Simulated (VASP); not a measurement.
These are PBE GGA, VASP's PBE PAW potentials (set 64) (plane waves; VASP) values and carry that method's errors.

Input for VASP

File KPOINTS:
```
Automatic mesh
0
Gamma
10 10 4
0 0 0
```

POSCAR:
```
BN
1
    1.2564379812    -2.1544526646     0.0000000000
    1.2564379812     2.1544526646     0.0000000000
    0.0000000000     0.0000000000     7.6483295389
B N
2 2
Direct
  0.3333330000   0.6666670000   0.2500000000
  0.6666670000   0.3333330000   0.7500000000
  0.6666670000   0.3333330000   0.2500000000
  0.3333330000   0.6666670000   0.7500000000
```

### INCAR
```
ISIF = 2
PREC = Accurate
EDIFF = 1E-7
LWAVE = .False.
ALGO = Normal   # blocked Davidson
LCHARG = .False.
SIGMA = 0.05
LASPH = .True.   # aspherical one-centre terms
SYSTEM = BN
GGA = PE   # PBE
NELM = 100   # most electronic steps
LREAL = .False.   # projection in real space or not
ENCUT = 600   # plane-wave cut-off (eV)
ISMEAR = 0   # Gaussian
```

POTCAR, in this order: B N (PBE.64 set). Program: vasp_std.

Without a dispersion term in the relaxation, distances and binding between the weakly bound layers, chains or molecules are unreliable, and so is what depends on them.

Predict the energy per atom (σ→0), pressure.

The energy per atom (σ→0) is -8800 meV/atom. The pressure comes out as 3.05 GPa.

OSZICAR:
```
...
DAV:   9    -0.351967019749E+02    0.37772E-02   -0.17219E-02  2656   0.120E+00    0.193E-01
DAV:  10    -0.351982586823E+02   -0.15567E-02   -0.16558E-03  2660   0.360E-01    0.447E-02
DAV:  11    -0.351984479053E+02   -0.18922E-03   -0.21294E-04  2736   0.145E-01    0.267E-02
DAV:  12    -0.351984556810E+02   -0.77757E-05   -0.55690E-05  2572   0.660E-02    0.454E-03
DAV:  13    -0.351984560112E+02   -0.33014E-06   -0.25337E-06  2852   0.141E-02    0.139E-03
DAV:  14    -0.351984561480E+02   -0.13687E-06   -0.25371E-07  2528   0.477E-03    0.475E-04
DAV:  15    -0.351984561497E+02   -0.16964E-08   -0.12891E-08  1956   0.119E-03
   1 F= -.35198456E+02 E0= -.35198456E+02  d E =-.596878E-12
```

The compound is BN in the hex structure. This cell was strained or had an atom moved on purpose.
